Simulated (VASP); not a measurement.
Input:

```xyz
3
Lattice="-1.6421 1.6342 3.9843 1.6421 -1.6342 3.9843 1.6421 1.6342 -3.9843" Properties=species:S:1:pos:R:3 pbc="T T T"
Si     0.0000     0.0000     5.2991
Si     0.0000     0.0000     2.6695
Mo     0.0294     0.0000     0.0000
```

Level of theory: PBE GGA, VASP's PBE PAW potentials (set 64) (plane waves; VASP). Numerical set-up: 400 eV cut-off, 12×12×12 Γ-centred mesh, first-order Methfessel-Paxton smearing of 0.10 eV, potentials Si Mo_sv.

Estimate the energy per atom (σ→0), pressure, largest force, band gap (on the k-mesh) with the smallest direct gap where there is one.

| Item | Value |
|---|---|
| band gap (on the k-mesh) | none (metal, semimetal or under 0.01 eV) |
| energy per atom (σ→0) | -7.732 eV/atom |
| pressure | -9.14 GPa |
| largest force | 0.215 eV/Å |

Total energies compare only between runs with the same potentials, cut-off and functional.

The compound is MoSi2 in the MoSi2 type structure. The cell was not relaxed at this level.
